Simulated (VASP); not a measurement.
# ThSi2 (I4/mmm) in VASP: notebook, part 2 of 4

VASP 6.6.1.

**3. Relaxation of shape and atoms at fixed volume, PBEsol**

INCAR reads:

```
SYSTEM = ThSi2
PREC     = Accurate       ! precision mode
ENCUT    = 600            ! plane-wave cutoff, eV
EDIFF    = 1E-6           ! SCF threshold, eV
ISMEAR   = 0              ! smearing method
SIGMA    = 0.05           ! smearing width, eV
LREAL    = .False.        ! projectors in reciprocal space
LASPH    = .True.         ! aspherical terms in the spheres
NELM     = 100            ! most SCF steps
ALGO     = Normal         ! electronic algorithm
ISIF     = 4              ! what is computed and relaxed
LWAVE    = .False.        ! write WAVECAR
LCHARG   = .False.        ! write CHGCAR
GGA      = PS             ! functional
IBRION   = 2              ! ionic algorithm
NSW      = 60             ! ionic steps
EDIFFG   = -0.04          ! ionic threshold
```

KPOINTS reads:

```
Automatic mesh
0
Gamma
  8 8 8
  0 0 0
```

POSCAR reads:

```
ThSi2
1.0
   -1.7078890651      1.7078890651      5.1106374928
    1.7078890651     -1.7078890651      5.1106374928
    1.7078890651      1.7078890651     -5.1106374928
Th Si
1 2
Direct
    0.0000000000      0.0000000000      0.0000000000
    0.2956800659      0.2956800659      0.0000000000
    0.7043199341      0.7043199341      0.0000000000
```

Potentials or basis: VASP PAW PBE potentials, release 64 (Th, Si).

Launch:

```
$ cat potpaw_PBE.64/Th/POTCAR potpaw_PBE.64/Si/POTCAR > POTCAR
$ mpirun -np 1 vasp_std > vasp.out
```

OUTCAR:

```text
SYSTEM = ThSi2
   PREC = Accurate
   ENCUT = 600
   EDIFF = 1E-6
   ISMEAR = 0
   LREAL = .False.
   LASPH = .True.
   NELM = 100
   ISIF = 4
   GGA = PS
   IBRION = 2
   NSW = 60
   EDIFFG = -0.04

 ion  position               nearest neighbor table
   1  0.000  0.000  0.000-   2 3.02   3 3.02   2 3.19   3 3.19   3 3.19   3 3.19   3 3.19   2 3.19
                             2 3.19   2 3.19
   2  0.296  0.296  0.000-   3 2.59   3 2.59   3 2.59   3 2.59   1 3.02   1 3.19   1 3.19   1 3.19
                             1 3.19
   3  0.704  0.704  0.000-   2 2.59   2 2.59   2 2.59   2 2.59   1 3.02   1 3.19   1 3.19   1 3.19
                             1 3.19

  LATTYP: Found a body centered tetragonal cell.
 ALAT       =     3.4157781302
 C/A-ratio  =     2.9923708730

  Lattice vectors:

 A1 = (  -1.7078890651,   1.7078890651,   5.1106374928)
 A2 = (   1.7078890651,  -1.7078890651,   5.1106374928)
 A3 = (   1.7078890651,   1.7078890651,  -5.1106374928)

Analysis of symmetry for initial positions (statically):
=====================================================================
 Subroutine PRICEL returns:
 Original cell was already a primitive cell.

 Routine SETGRP: Setting up the symmetry group for a
 body centered tetragonal supercell.

 Subroutine GETGRP returns: Found 16 space group operations
 (whereof 16 operations were pure point group operations)
 out of a pool of 16 trial point group operations.

The static configuration has the point symmetry D_4h.

Analysis of symmetry for dynamics (positions and initial velocities):
=====================================================================
 Subroutine PRICEL returns:
 Original cell was already a primitive cell.

 Routine SETGRP: Setting up the symmetry group for a
 body centered tetragonal supercell.

 Subroutine GETGRP returns: Found 16 space group operations
 (whereof 16 operations were pure point group operations)
 out of a pool of 16 trial point group operations.

The dynamic configuration has the point symmetry D_4h.

 Subroutine INISYM returns: Found 16 space group operations
 (whereof 16 operations are pure point group operations),
 and found     1 'primitive' translations

----------------------------------------------------------------------------------------

                                     Primitive cell

  volume of cell :      59.6286

  direct lattice vectors                    reciprocal lattice vectors
    -1.707889065  1.707889065  5.110637493     0.000000000  0.292759062  0.097835153
     1.707889065 -1.707889065  5.110637493     0.292759062  0.000000000  0.097835153
     1.707889065  1.707889065 -5.110637493     0.292759062  0.292759062  0.000000000

  length of vectors
     5.652644134  5.652644134  5.652644134     0.308673914  0.308673914  0.414023835

  position of ions in fractional coordinates (direct lattice)
     0.000000000  0.000000000  0.000000000
     0.295680066  0.295680066  0.000000000
     0.704319934  0.704319934  0.000000000

  ion indices of the primitive-cell ions
   primitive index   ion index
                 1           1
                 2           2
                 3           3

----------------------------------------------------------------------------------------

 KPOINTS: Automatic mesh
[... 59 lines left out ...]
   PREC   = accura    normal or accurate (medium, high low for compatibility)
   ISTART =      0    job   : 0-new  1-cont  2-samecut
   ICHARG =      2    charge: 1-file 2-atom 10-const
   ISPIN  =      1    spin polarized calculation?
   LNONCOLLINEAR =      F non collinear calculations
   LSORBIT =      F    spin-orbit coupling
   LASPH  =      T    aspherical Exc in radial PAW
   ENCUT  =  600.0 eV  44.10 Ry    6.64 a.u.  11.29 11.29 11.29*2*pi/ulx,y,z
   NELM   =    100;   NELMIN=  2; NELMDL= -5     # of ELM steps
   EDIFF  = 0.1E-05   stopping-criterion for ELM
   LREAL  =      F    real-space projection
   EDIFFG = -.4E-01   stopping-criterion for IOM
   NSW    =     60    number of steps for IOM
   IBRION =      2    ionic relax: 0-MD 1-quasi-New 2-CG
   NFREE  =      1    steps in history (QN), initial steepest desc. (CG)
   ISIF   =      4    stress and relaxation
   ISYM   =      2    0-nonsym 1-usesym 2-fastsym
   POTIM  = 0.5000    time-step for ionic-motion
   TEBEG  =    0.0;   TEEND  =   0.0 temperature during run
   PSTRESS=    0.0 pullay stress
   NELECT =      20.0000    total number of electrons
   NUPDOWN=      -1.0000    fix difference up-down
   EMIN   =  10.00;   EMAX   =-10.00  energy-range for DOS
   EFERMI =   0.00;   METHOD = LEGACY
   ISMEAR =     0;   SIGMA  =   0.05  broadening in eV -4-tet -1-fermi 0-gaus
   EFERMI_NEDOS =   21; number of points for ismear=-14 and -15
   IALGO  =     38    algorithm
   IMIX   =      4    mixing-type and parameters
     AMIX     =   0.40;   BMIX     =  1.00
     AMIX_MAG =   1.60;   BMIX_MAG =  1.00
  volume/ion in A,a.u.               =      19.88       134.13
  Fermi-wavevector in a.u.,A,eV,Ry     =   1.137453  2.149474 17.603201  1.293799
  Thomas-Fermi vector in A             =   2.274158
   LORBIT       =      0    0 simple, 1 ext, 2 COOP (PROOUT), +10 PAW based schemes
   GGA     = PS    functional components
   LHFCALC =     F    Hartree Fock is set to
   AEXX    =    0.0000 exact exchange contribution
   IVDW    =     0    specifies the selected vdW correction
   LEPSILON=     F    determine dielectric tensor
   LRPA    =     F    only Hartree local field effects (RPA)
 conjugate gradient relaxation of ions
 non-spin polarized calculation
 Gauss-broadening in eV      SIGMA  =   0.05
  energy-cutoff  :      600.00
  volume of cell :       59.63
 maximum number of plane-waves:      2008
 NGX is ok and might be reduce to    48
   NGX = 23   NGY = 23   NGZ = 23

--------------------------------------- Ionic step        1  -------------------------------------------

 number of electron      20.0000000 magnetization

 Free energy of the ion-electron system (eV)
  ---------------------------------------------------
  ext. energy  EPLUGINS =         0.00000000
  ---------------------------------------------------
  free energy    TOTEN  =       -20.70623892 eV

  energy without entropy =      -20.70218200  energy(sigma->0) =      -20.70421046

------------------------ aborting loop because EDIFF is reached ----------------------------------------

  FORCE on cell =-STRESS in cart. coord.  units (eV):
  Direction    XX          YY          ZZ          XY          YZ          ZX
  --------------------------------------------------------------------------------------
  -------------------------------------------------------------------------------------
  Total       -0.2697457     -0.2697457      0.4377185      0.0000000      0.0000000      0.0000000
  in kB       -7.2478763     -7.2478763     11.7611862      0.0000000      0.0000000      0.0000000
  external PRESSURE =      -0.9115221 kB  Pullay stress =       0.0000000 kB
[... 61 lines left out ...]
--------------------------------------- Ionic step        3  -------------------------------------------

 number of electron      20.0000000 magnetization

 Free energy of the ion-electron system (eV)
  ---------------------------------------------------
  ext. energy  EPLUGINS =         0.00000000
  ---------------------------------------------------
  free energy    TOTEN  =       -20.70846424 eV

  energy without entropy =      -20.70433347  energy(sigma->0) =      -20.70639885

 E-fermi :   8.6418     XC(G=0): -11.2194

 val. band max:        8.6330794685   @ k =  -0.2500  -0.2500   0.2500
 cond. band min:       8.6555724248   @ k =   0.5000   0.5000   0.5000
 fundamental gap:      0.0224929563
 Fermi energy:         8.6418025498

 k-point     1 :       0.0000    0.0000    0.0000
  band No.  band energies     occupation
      1     -30.5741      2.00000
      2      -8.8945      2.00000
      3      -7.6880      2.00000
      4      -7.6880      2.00000
      5      -2.9795      2.00000
      6       4.9322      2.00000
      7       4.9649      2.00000
      8       7.4340      2.00000
      9       7.4340      2.00000
     10       7.5194      2.00000
     11       9.6277      0.00000
     12       9.6754      0.00000
     13      11.0919      0.00000
     14      11.0919      0.00000
[... 377 lines left out ...]
      1     -30.3717      2.00000
      2      -9.4904      2.00000
      3      -8.4781      2.00000
      4      -8.4744      2.00000
      5       0.6305      2.00000
      6       1.3041      2.00000
      7       5.0391      2.00000
      8       5.8450      2.00000
      9       6.5180      2.00000
     10       7.5987      2.00000
     11       8.9498      0.00000
     12       9.9006      0.00000
     13      10.5511      0.00000
     14      11.0985      0.00000

 [... further k-points ...]
[... 5 lines left out ...]
  --------------------------------------------------------------------------------------
  -------------------------------------------------------------------------------------
  Total       -0.1285215     -0.1285215     -0.1476479      0.0000000      0.0000000     -0.0000000
  in kB       -3.4532808     -3.4532808     -3.9671949      0.0000000      0.0000000     -0.0000000
  external PRESSURE =      -3.6245855 kB  Pullay stress =       0.0000000 kB
[... 18 lines left out ...]
  FREE ENERGIE OF THE ION-ELECTRON SYSTEM (eV)
  ---------------------------------------------------
  free  energy   TOTEN  =       -20.7084642357 eV

  energy  without entropy=      -20.7043334712  energy(sigma->0) =      -20.70639885

 reached required accuracy - stopping structural energy minimisation
```

Wall time 5.7 min (1 thread of AMD EPYC 7R43 (Zen 3), shared host); peak memory 0.35 GiB.

Results:

```yaml
Free_energy: -20.7085 eV
Energy_gained_by_relaxing: 0.7 meV/atom
Ionic_steps: 3
Pressure_after_relaxing: -0.4 GPa
Largest_force_after_relaxing: 0.018 eV/Å
Band_gap_on_the_k_mesh: none (metal or under the smearing width)
```

Forces on the atoms (eV/Å):
```
Th   0.000  0.000  0.000
Si   0.000  0.000  0.018
Si   0.000  0.000 -0.018
```

The path:
| step | energy change (eV) | largest force (eV/Å) | pressure (GPa) | volume (Å³) |
| --- | --- | --- | --- | --- |
| 1 | 0.0000 | 0.0716 | -0.09 | 59.63 |
| 2 | -0.0021 | 0.0081 | -0.44 | 59.63 |
| 3 | -0.0022 | 0.0183 | -0.36 | 59.63 |

Final structure:
```
CELL_PARAMETERS angstrom
-1.70284 1.70284 5.14099
1.70284 -1.70284 5.14099
1.70284 1.70284 -5.14099
ATOMIC_POSITIONS crystal
Th 0.00000 0.00000 0.00000
Si 0.29594 0.29594 0.00000
Si 0.70406 0.70406 0.00000
```

Levels at points of the mesh, in eV from the Fermi level:
```csv
k point,band 7,band 8,band 9,band 10,band 11,band 12,band 13,band 14
"(0.00, 0.00, 0.00)",-3.68,-1.21,-1.21,-1.12,0.99,1.03,2.45,2.45
"(0.50, 0.00, 0.00)",-3.64,-1.61,-0.93,0.87,1.29,1.38,1.62,2.43
"(0.50, 0.50, 0.00)",-5.58,-4.69,-3.26,-1.59,-0.20,1.35,2.57,2.70
"(0.50, 0.50, 0.50)",-1.55,-1.41,-0.64,-0.64,0.01,1.72,2.41,2.54
```

Caveat: the PAW data sets were made with another functional, which shifts forces and pressure a little; spin-orbit coupling is left out, which moves the levels of the heavy elements.

[end of part 2 of 4]
